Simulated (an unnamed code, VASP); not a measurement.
# HfO2: VASP beside the unnamed code

One calculation is typed for both programs; each brings its own data sets. How far apart do they land? The cell is taken from a series of runs on this material, whose earlier steps may have relaxed, scaled, displaced or heated it; both programs get it as it stands.

Main program and level: unnamed code; plane waves, with VASP 6.6.1 beside it; PBE.

### Step 1. Set-up

The cell holds 3 atoms: 1 Hf and 2 O. Its edges and angles: a = 3.274 Å, b = 3.274 Å, c = 28.700 Å, α = 90.0°, β = 90.0°, γ = 120.0°. Vacuum lies along c.

Structure file:

```
Hf O
1.0
     3.27405    0.00000    0.00000
    -1.63703    2.83541    0.00000
     0.00000    0.00000   28.70000
Hf O
1 2
Direct
  0.33333 0.66667 0.34843
  0.66667 0.33333 0.38843
  0.66667 0.33333 0.30843
```

### Step 2. VASP: zone-centre phonons, PBE

Second derivatives magnify differences that forces hide, and they need a tight electronic threshold.

Lines of VASP's logs that name or quote its potential files are left out.

The input, INCAR:

```
SYSTEM = HfO2
PREC = Accurate
ENCUT = 600
EDIFF = 1E-08
NELM = 120
ISMEAR = 0
SIGMA = 0.01
LREAL = .FALSE.
ALGO = Normal
GGA = PE
NBANDS = 17
LASPH = .TRUE.
LORBIT = 11
LWAVE = .FALSE.
LCHARG = .FALSE.
ISIF = 2
IBRION = 8
GGA_COMPAT = .FALSE.
EFERMI = MIDGAP
NELMDL = -8
KPAR = 2
```

The input, POSCAR:

```
HfO2
1.0
    3.2740523430      0.0000000000      0.0000000000
   -1.6370261715      2.8354125023      0.0000000000
    0.0000000000      0.0000000000     28.7000000000
Hf O
1 2
Direct
    0.3333333333      0.6666666667      0.3484320557
    0.6666666666      0.3333333334      0.3884323138
    0.6666666666      0.3333333334      0.3084317976
```

The input, KPOINTS:

```
Automatic mesh
0
Gamma
12 12 1
0 0 0
```

The projector-augmented-wave data sets are Hf_pv and O (PBE family, release 64).

On the command line:

```bash
> mpirun -np 2 vasp_std
```

Numbers of over 12 decimals in the logs are rounded to 6 here.

The program printed:

```text
[banner, memory and clock lines left out]
running    2 mpi-ranks, on    1 nodes
 distrk:  each k-point on    1 cores,    2 groups
 distr:  one band on    1 cores,    1 groups

 POSCAR found type information on POSCAR HfO
 POSCAR found :  2 types and       3 ions
 LDA part: xc-table for (Slater+PW92), standard interpolation
 POSCAR, INCAR and KPOINTS ok, starting setup
 FFT: planning ... GRIDC
 FFT: planning ... GRID_SOFT
 FFT: planning ... GRID
 WAVECAR not read
 entering main loop
       N       E                     dE             d eps       ncg     rms          rms(c)
DAV:   1     0.148377178726E+03    0.14838E+03   -0.10529E+04   798   0.105E+03
DAV:   2    -0.104905698757E+02   -0.15887E+03   -0.15316E+03   903   0.215E+02
DAV:   3    -0.335996488818E+02   -0.23109E+02   -0.23025E+02   817   0.845E+01
DAV:   4    -0.339915057365E+02   -0.39186E+00   -0.39022E+00   986   0.124E+01
DAV:   5    -0.339954210930E+02   -0.39154E-02   -0.39097E-02   860   0.117E+00
DAV:   6    -0.339955055964E+02   -0.84503E-04   -0.84463E-04   970   0.167E-01
DAV:   7    -0.339955087479E+02   -0.31515E-05   -0.31504E-05   884   0.285E-02
DAV:   8    -0.339955088875E+02   -0.13957E-06   -0.13952E-06   980   0.573E-03    0.397E+01
DAV:   9    -0.281670269857E+02    0.58285E+01   -0.29080E+01   745   0.352E+01    0.394E+01
DAV:  10    -0.279397845386E+02    0.22724E+00   -0.15890E+00   776   0.848E+00    0.331E+01
DAV:  11    -0.278893666936E+02    0.50418E-01   -0.11528E+00   824   0.906E+00    0.194E+01
DAV:  12    -0.278115166852E+02    0.77850E-01   -0.16641E-01   789   0.333E+00    0.448E-01
DAV:  13    -0.278118265074E+02   -0.30982E-03   -0.83328E-03   892   0.615E-01    0.994E-01
DAV:  14    -0.278115898127E+02    0.23669E-03   -0.71515E-04   858   0.171E-01    0.471E-01
[...]
DAV:  23    -0.278117471304E+02   -0.47051E-05   -0.13522E-07   715   0.943E-04    0.181E-03
DAV:  24    -0.278117482241E+02   -0.10936E-05   -0.17729E-08   705   0.492E-04    0.227E-04
DAV:  25    -0.278117491822E+02   -0.95811E-06   -0.22451E-08   697   0.363E-04    0.661E-05
DAV:  26    -0.278117495339E+02   -0.35171E-06   -0.48658E-09   702   0.171E-04    0.285E-05
DAV:  27    -0.278117497856E+02   -0.25175E-06   -0.42234E-09   667   0.167E-04    0.438E-05
DAV:  28    -0.278117498218E+02   -0.36140E-07    0.10420E-10   596   0.680E-05    0.441E-05
DAV:  29    -0.278117498369E+02   -0.15137E-07    0.43525E-10   484   0.443E-05    0.130E-05
DAV:  30    -0.278117498413E+02   -0.43519E-08    0.51925E-10   465   0.204E-05
   1 F= -.27811750E+02 E0= -.27811750E+02  d E =0.000000E+00
 Linear response reoptimize wavefunctions to high precision
DAV:   1    -0.278117498461E+02   -0.48476E-08    0.53126E-10   583   0.249E-05
DAV:   2    -0.278117498461E+02   -0.54570E-11    0.55259E-10   418   0.357E-06
 Linear response DOF=           4
 Linear response progress:
  Degree of freedom:   1/  4
       N       E                     dE             d eps       ncg     rms          rms(c)
RMM:   1    -0.220592427244E+00   -0.22059E+00    0.26580E+00  2906   0.103E+01
RMM:   2    -0.216394376641E+00    0.41981E-02   -0.27832E-02  3871   0.118E+00    0.876E-01
RMM:   3    -0.215707813865E+00    0.68656E-03   -0.93117E-04  4752   0.178E-01    0.491E-01
RMM:   4    -0.214950283424E+00    0.75753E-03   -0.21323E-04  5312   0.945E-02    0.184E-01
RMM:   5    -0.214655914783E+00    0.29437E-03   -0.22632E-04  5248   0.361E-02    0.229E-02
RMM:   6    -0.214657810326E+00   -0.18955E-05   -0.30774E-05  5394   0.118E-02    0.218E-02
RMM:   7    -0.214656885732E+00    0.92459E-06   -0.33952E-05  5977   0.323E-03    0.203E-02
RMM:   8    -0.214644521207E+00    0.12365E-04    0.11543E-06  5234   0.212E-03    0.269E-03
RMM:   9    -0.214644061107E+00    0.46010E-06   -0.67364E-06  5362   0.865E-04    0.425E-03
RMM:  10    -0.214643602121E+00    0.45899E-06   -0.37722E-06  6106   0.341E-04    0.143E-03
RMM:  11    -0.214643082475E+00    0.51965E-06   -0.11912E-06  5660   0.163E-04    0.555E-04
RMM:  12    -0.214643123292E+00   -0.40817E-07   -0.76112E-07  5756   0.887E-05    0.371E-04
RMM:  13    -0.214643221423E+00   -0.98131E-07   -0.39040E-07  5546   0.636E-05    0.187E-05
RMM:  14    -0.214643253410E+00   -0.31987E-07   -0.23760E-07  5708   0.454E-05    0.115E-04
RMM:  15    -0.214643252122E+00    0.12880E-08   -0.15811E-07  5188   0.374E-05    0.628E-05
RMM:  16    -0.214643241221E+00    0.10901E-07   -0.10172E-07  4499   0.337E-05    0.189E-05
RMM:  17    -0.214643242596E+00   -0.13752E-08   -0.93691E-08  3841   0.318E-05    0.123E-05
 first order change of Fermi-energy  -0.71511E-04
 force on displaced ion       1 direction 1 :  -7.695   0.000   0.000
 Linear response progress:
  Degree of freedom:   2/  4
       N       E                     dE             d eps       ncg     rms          rms(c)
RMM:   1    -0.307367758775E+00   -0.30737E+00    0.22739E+00   876   0.954E+00
RMM:   2    -0.300501267410E+00    0.68665E-02   -0.33387E-02   972   0.123E+00    0.450E-01
RMM:   3    -0.298394169475E+00    0.21071E-02   -0.16976E-03  1160   0.215E-01    0.247E-01
RMM:   4    -0.297404263582E+00    0.98991E-03   -0.10856E-03  1225   0.206E-01    0.163E-01
RMM:   5    -0.297012000278E+00    0.39226E-03   -0.32945E-04  1300   0.747E-02    0.128E-01
RMM:   6    -0.296708009291E+00    0.30399E-03   -0.67404E-04  1227   0.147E-01    0.227E-02
RMM:   7    -0.296766010731E+00   -0.58001E-04   -0.30955E-05  1222   0.309E-02    0.179E-02
RMM:   8    -0.296799882546E+00   -0.33872E-04   -0.93426E-06  1224   0.136E-02    0.843E-03
RMM:   9    -0.296806347495E+00   -0.64649E-05   -0.35585E-06  1250   0.626E-03    0.347E-03
RMM:  10    -0.296807032787E+00   -0.68529E-06   -0.60957E-06  1243   0.779E-03    0.456E-03
RMM:  11    -0.296806404629E+00    0.62816E-06   -0.33512E-05  1248   0.421E-03    0.968E-04
RMM:  12    -0.296806762502E+00   -0.35787E-06   -0.35532E-05  1256   0.195E-03    0.122E-03
RMM:  13    -0.296807116067E+00   -0.35357E-06   -0.14742E-05  1253   0.128E-03    0.315E-04
RMM:  14    -0.296807133822E+00   -0.17755E-07   -0.46904E-06  1268   0.603E-04    0.183E-04
RMM:  15    -0.296807089835E+00    0.43987E-07   -0.14947E-06  1259   0.458E-04    0.147E-04
RMM:  16    -0.296807180684E+00   -0.90849E-07   -0.18798E-06  1287   0.310E-04    0.470E-05
RMM:  17    -0.296807350919E+00   -0.17023E-06   -0.12358E-06  1272   0.195E-04    0.410E-05
RMM:  18    -0.296807324548E+00    0.26371E-07   -0.13212E-07  1275   0.174E-04    0.203E-05
RMM:  19    -0.296807304782E+00    0.19766E-07   -0.56889E-08  1297   0.101E-04    0.294E-05
RMM:  20    -0.296807333188E+00   -0.28406E-07   -0.13591E-07  1256   0.914E-05    0.735E-06
RMM:  21    -0.296807330694E+00    0.24943E-08    0.18378E-09  1273   0.552E-05    0.383E-06
 first order change of Fermi-energy   0.24433E-03
 force on displaced ion       1 direction 3 :   0.000  -0.000 -21.726
 Linear response progress:
  Degree of freedom:   3/  4
       N       E                     dE             d eps       ncg     rms          rms(c)
RMM:   1    -0.361553983262E+00   -0.36155E+00    0.30575E-01  5732   0.377E+00
RMM:   2    -0.358062943005E+00    0.34910E-02   -0.79928E-03  3779   0.593E-01    0.496E-01
RMM:   3    -0.359235444147E+00   -0.11725E-02   -0.75118E-04  3910   0.173E-01    0.302E-01
RMM:   4    -0.361397912775E+00   -0.21625E-02   -0.67494E-04  3665   0.178E-01    0.287E-02
RMM:   5    -0.361050837809E+00    0.34707E-03   -0.44372E-05  4108   0.364E-02    0.198E-02
RMM:   6    -0.360954436173E+00    0.96402E-04   -0.37709E-06  4339   0.123E-02    0.945E-03
RMM:   7    -0.360960452732E+00   -0.60166E-05   -0.16622E-07  4415   0.347E-03    0.506E-03
RMM:   8    -0.360958931208E+00    0.15215E-05    0.66818E-07  4745   0.114E-03    0.315E-03
RMM:   9    -0.360963317351E+00   -0.43861E-05    0.72703E-07  4543   0.800E-04    0.110E-03
RMM:  10    -0.360965192003E+00   -0.18747E-05    0.25010E-07  4635   0.554E-04    0.115E-04
RMM:  11    -0.360963979397E+00    0.12126E-05    0.15872E-07  4402   0.189E-04    0.511E-05
RMM:  12    -0.360964115586E+00   -0.13619E-06   -0.10294E-07  4869   0.102E-04    0.254E-05
RMM:  13    -0.360964221810E+00   -0.10622E-06   -0.84284E-09  4927   0.796E-05    0.174E-05
RMM:  14    -0.360964233769E+00   -0.11959E-07   -0.38114E-08  4725   0.699E-05    0.657E-06
RMM:  15    -0.360964225107E+00    0.86625E-08   -0.32542E-08  4309   0.678E-05    0.514E-06
 first order change of Fermi-energy  -0.11092E-03
 force on displaced ion       2 direction 1 :   0.769   0.004   0.002
 Linear response progress:
  Degree of freedom:   4/  4
       N       E                     dE             d eps       ncg     rms          rms(c)
RMM:   1    -0.402747813729E+00   -0.40275E+00    0.26371E-01  1337   0.364E+00
RMM:   2    -0.396270061823E+00    0.64778E-02   -0.78336E-03   945   0.570E-01    0.452E-01
RMM:   3    -0.396803758208E+00   -0.53370E-03   -0.13754E-03  1009   0.211E-01    0.344E-01
RMM:   4    -0.397902881591E+00   -0.10991E-02   -0.11794E-03  1056   0.192E-01    0.866E-02
RMM:   5    -0.398055451753E+00   -0.15257E-03   -0.23667E-04  1023   0.815E-02    0.327E-02
RMM:   6    -0.397878837203E+00    0.17661E-03   -0.24428E-05  1030   0.265E-02    0.191E-02
RMM:   7    -0.397742491930E+00    0.13635E-03   -0.46665E-06  1114   0.146E-02    0.861E-03
RMM:   8    -0.397719428496E+00    0.23063E-04   -0.90923E-07  1136   0.411E-03    0.391E-03
RMM:   9    -0.397686563161E+00    0.32865E-04   -0.79693E-07  1105   0.300E-03    0.153E-03
RMM:  10    -0.397666040439E+00    0.20523E-04   -0.21924E-06  1182   0.440E-03    0.235E-03
RMM:  11    -0.397651864237E+00    0.14176E-04   -0.82291E-07  1146   0.221E-03    0.521E-04
RMM:  12    -0.397646117121E+00    0.57471E-05    0.10930E-07  1175   0.114E-03    0.161E-04
RMM:  13    -0.397644300248E+00    0.18169E-05   -0.71392E-07  1208   0.968E-04    0.302E-04
RMM:  14    -0.397643414794E+00    0.88545E-06   -0.84045E-07  1202   0.438E-04    0.135E-04
RMM:  15    -0.397642633373E+00    0.78142E-06   -0.36845E-07  1230   0.320E-04    0.844E-05
RMM:  16    -0.397642247382E+00    0.38599E-06   -0.24228E-07  1217   0.163E-04    0.735E-05
RMM:  17    -0.397642051593E+00    0.19579E-06   -0.97642E-08  1208   0.142E-04    0.162E-05
RMM:  18    -0.397642027363E+00    0.24231E-07   -0.93802E-08  1198   0.117E-04    0.155E-05
RMM:  19    -0.397641988952E+00    0.38411E-07   -0.59293E-08  1172   0.924E-05    0.537E-06
RMM:  20    -0.397641981824E+00    0.71276E-08   -0.55822E-08  1071   0.605E-05    0.213E-06
 first order change of Fermi-energy  -0.21643E+01
 force on displaced ion       2 direction 3 :  -0.000  -0.000 -18.662
 Linear response finished
```

Parts of OUTCAR (step 2):

```text
ion  position               nearest neighbor table
   1  0.333  0.667  0.348-   2 2.21   3 2.21   2 2.21   3 2.21   2 2.21   3 2.21
   2  0.667  0.333  0.388-   1 2.21   1 2.21   1 2.21
   3  0.667  0.333  0.308-   1 2.21   1 2.21   1 2.21

  LATTYP: Found a hexagonal cell.
 ALAT       =     3.2740523430
 C/A-ratio  =     8.7658952861

 Subroutine GETGRP returns: Found 12 space group operations
 (whereof  6 operations were pure point group operations)

The static configuration has the point symmetry C_3v.
 The point group associated with its full space group is D_3h.

 Found     19 irreducible k-points:

   k-points           NKPTS =     19   k-points in BZ     NKDIM =     19   number of bands    NBANDS=     17

   dimension x,y,z NGX =    28 NGY =   28 NGZ =  240
   dimension x,y,z NGXF=    56 NGYF=   56 NGZF=  480

   ENCUT  =  600.0 eV  44.10 Ry    6.64 a.u.   6.54  6.54 57.32*2*pi/ulx,y,z

   NELECT =      22.0000    total number of electrons

 k-points in reciprocal lattice and weights: Automatic mesh
   0.00000000  0.00000000  0.00000000       0.007
   0.08333333 -0.00000000  0.00000000       0.042
   0.16666667 -0.00000000  0.00000000       0.042
   0.25000000 -0.00000000  0.00000000       0.042
   0.33333333 -0.00000000  0.00000000       0.042
   0.41666667 -0.00000000  0.00000000       0.042
   0.50000000 -0.00000000  0.00000000       0.021
   0.08333333  0.08333333  0.00000000       0.042
   0.16666667  0.08333333  0.00000000       0.083
[...]
0.33333333  0.25000000  0.00000000       0.083
   0.33333333  0.33333333  0.00000000       0.014

 average (electrostatic) potential at core
       1 -48.6395       2 -80.1415       3 -80.1415

  Total       -6.3866121     -6.3866121     -0.3807483      0.0000000      0.0000000      0.0000000
  in kB      -38.4058476    -38.4058476     -2.2896271      0.0000000      0.0000000      0.0000000
  external PRESSURE =     -26.3671074 kB  Pullay stress =       0.0000000 kB

  energy-cutoff  :      600.00
  volume of cell :      266.43
      direct lattice vectors                 reciprocal lattice vectors
     3.274052343  0.000000000  0.000000000     0.305431892  0.176341185  0.000000000
    -1.637026172  2.835412502  0.000000000     0.000000000  0.352682370  0.000000000
     0.000000000  0.000000000 28.700000000     0.000000000  0.000000000  0.034843206

 POSITION                                       TOTAL-FORCE (eV/Angst)
 -----------------------------------------------------------------------------------
     -0.00000      1.89028     10.00000         0.000000      0.000000      0.000000
      1.63703      0.94514     11.14801         0.000000      0.000000     -0.130489
      1.63703      0.94514      8.85199        -0.000000      0.000000      0.130489
 -----------------------------------------------------------------------------------
    total drift:                                0.000001     -0.000000     -0.000016

 Eigenvectors and eigenvalues of the dynamical matrix
 ----------------------------------------------------

   1 f  =   20.108011 THz   126.342360 2PiTHz  670.731055 cm-1    83.160015 meV
             X         Y         Z           dx          dy          dz
     -0.000000  1.890275 10.000000     0.000000   -0.000000   -0.000000
      1.637026  0.945138 11.148007    -0.000000    0.000000   -0.707107
      1.637026  0.945138  8.851993    -0.000000    0.000000    0.707107

   2 f  =   13.983852 THz    87.863131 2PiTHz  466.451082 cm-1    57.832537 meV
             X         Y         Z           dx          dy          dz
     -0.000000  1.890275 10.000000     0.000000   -0.000000    0.390034
      1.637026  0.945138 11.148007    -0.000000    0.000000   -0.651104
      1.637026  0.945138  8.851993    -0.000000    0.000000   -0.651104

   3 f  =    8.311641 THz    52.223578 2PiTHz  277.246489 cm-1    34.374168 meV
             X         Y         Z           dx          dy          dz
     -0.000000  1.890275 10.000000    -0.390536    0.000000    0.000000
      1.637026  0.945138 11.148007     0.650954   -0.000000   -0.000000
      1.637026  0.945138  8.851993     0.650954   -0.000000   -0.000000

   4 f  =    8.311641 THz    52.223578 2PiTHz  277.246489 cm-1    34.374168 meV
             X         Y         Z           dx          dy          dz
     -0.000000  1.890275 10.000000     0.000000    0.390536   -0.000000
      1.637026  0.945138 11.148007    -0.000000   -0.650954   -0.000000
      1.637026  0.945138  8.851993    -0.000000   -0.650954   -0.000000

   5 f/i=    0.001956 THz     0.012289 2PiTHz    0.065238 cm-1     0.008089 meV
             X         Y         Z           dx          dy          dz
     -0.000000  1.890275 10.000000    -0.000000    0.000000    0.920800
      1.637026  0.945138 11.148007    -0.000000    0.000000    0.275796
      1.637026  0.945138  8.851993    -0.000000    0.000000    0.275796

   6 f/i=    0.005692 THz     0.035762 2PiTHz    0.189852 cm-1     0.023539 meV
             X         Y         Z           dx          dy          dz
     -0.000000  1.890275 10.000000    -0.900414   -0.191666    0.000000
      1.637026  0.945138 11.148007    -0.270099   -0.057494    0.000000
      1.637026  0.945138  8.851993    -0.270099   -0.057494    0.000000

   7 f/i=    0.005692 THz     0.035762 2PiTHz    0.189852 cm-1     0.023539 meV
             X         Y         Z           dx          dy          dz
     -0.000000  1.890275 10.000000     0.191666   -0.900414    0.000000
      1.637026  0.945138 11.148007     0.057494   -0.270099    0.000000
      1.637026  0.945138  8.851993     0.057494   -0.270099    0.000000

   8 f/i=    9.057359 THz    56.909066 2PiTHz  302.120979 cm-1    37.458211 meV
             X         Y         Z           dx          dy          dz
     -0.000000  1.890275 10.000000     0.000000   -0.000000   -0.000000
      1.637026  0.945138 11.148007    -0.000002   -0.707107   -0.000000
      1.637026  0.945138  8.851993     0.000002    0.707107   -0.000000

   9 f/i=    9.057359 THz    56.909066 2PiTHz  302.120979 cm-1    37.458211 meV
             X         Y         Z           dx          dy          dz
     -0.000000  1.890275 10.000000     0.000000    0.000000    0.000000
      1.637026  0.945138 11.148007     0.707107   -0.000002    0.000000
      1.637026  0.945138  8.851993    -0.707107    0.000002   -0.000000

 ELASTIC MODULI CONTR FROM IONIC RELAXATION (kBar)
 Direction    XX          YY          ZZ          XY          YZ          ZX
 --------------------------------------------------------------------------------
 XX         -20.9966     13.4171    -40.0613      0.0000      0.0000      0.0000
 YY          13.4171    -20.9966    -40.0613     -0.0000     -0.0000     -0.0000
 ZZ         -40.0613    -40.0613   -423.4910     -0.0000      0.0000      0.0000
 XY           0.0000     -0.0000     -0.0000    -17.2069     -0.0000     -0.0000
 YZ           0.0000     -0.0000      0.0000     -0.0000     -0.0000      0.0000
 ZX           0.0000     -0.0000      0.0000     -0.0000      0.0000      0.0000
 --------------------------------------------------------------------------------
```

[end of part 1 of 2]

[Lines on the potential files, build, host, timing and source positions are cut from VASP's logs without a mark.]

[Logs are printed without paths, hosts, clocks, repeated set-up lines and the standing remarks that a program may print on its own settings, such as how far it seeks lower states.]

[Hosts, paths, dates, database ids (printed as entryN), source tags and the programs' standing remarks are cut or masked in the printed files.]

[VASP runs that did not converge can be left out without a line of their own.]
